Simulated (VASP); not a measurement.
Consider the following.

```
BaTiO3
1.0
    3.98494     0.00000     0.00000
    0.00000     2.86182     2.87661
    0.00000    -2.86182     2.87661
Ba Ti O
1 1 3
Direct
  0.00000   0.00365   0.00365
  0.50000   0.51894   0.51894
  0.50000   0.97806   0.49114
  0.50000   0.49114   0.97806
  0.00000   0.48809   0.48809
```

The numbers are results of r2SCAN meta-GGA, VASP's PBE PAW potentials (set 64) (plane waves; VASP), not measurements. Run with 520 eV cut-off, 7×7×7 Γ-centred mesh, Gaussian smearing of 0.010 eV, potentials Ba_sv Ti_sv O.

Task: Give the direction-averaged independent-particle dielectric function (no local fields, no excitons; a broadening of 0.1 eV leaves a tail below the gap, and fine structure carries the noise of the k-mesh).

Result: 
```
ħω (eV)    ε₁     ε₂
-------  ----  -----
0.00     5.51   0.00
0.20     5.51   0.00
0.40     5.53   0.00
0.60     5.55   0.00
0.90     5.61   0.00
1.10     5.67   0.00
1.30     5.74   0.00
1.60     5.87   0.00
1.80     5.99   0.00
2.00     6.13   0.00
2.30     6.41   0.00
2.50     6.66   0.00
2.70     7.01   0.00
2.90     7.49   0.01
3.20     8.33   0.97
3.40     8.80   1.09
3.60     8.76   3.00
3.90     8.51   3.44
4.10     8.60   6.02
4.30     7.49   6.86
4.60     5.13  10.99
4.80     2.71   7.35
5.00     1.61   6.72
5.30     2.23   2.65
5.50     2.96   3.81
5.70     2.84   3.79
5.90     2.79   3.30
6.20     2.90   3.01
6.40     3.14   2.67
6.60     3.73   2.79
6.90     3.14   4.36
7.10     3.15   3.02
7.30     3.46   3.70
7.60     3.29   4.36
7.80     2.59   5.02
8.00     2.04   4.65
8.30     2.59   3.01
8.50     2.22   4.20
8.70     2.21   3.35
9.00     2.74   3.50
```
ε₂ peaks at 4.6 eV (height 11.0), 6.8 eV (height 4.5), 7.7 eV (height 5.2), 8.4 eV (height 4.9); ε₁(0) averages 5.51, so the electronic refractive index below the gap tends to √5.51 = 2.35.

The structure comes from a computed database's BaTiO3 entry (Amm2); how it stands against other phases isn't given here. It was relaxed first.
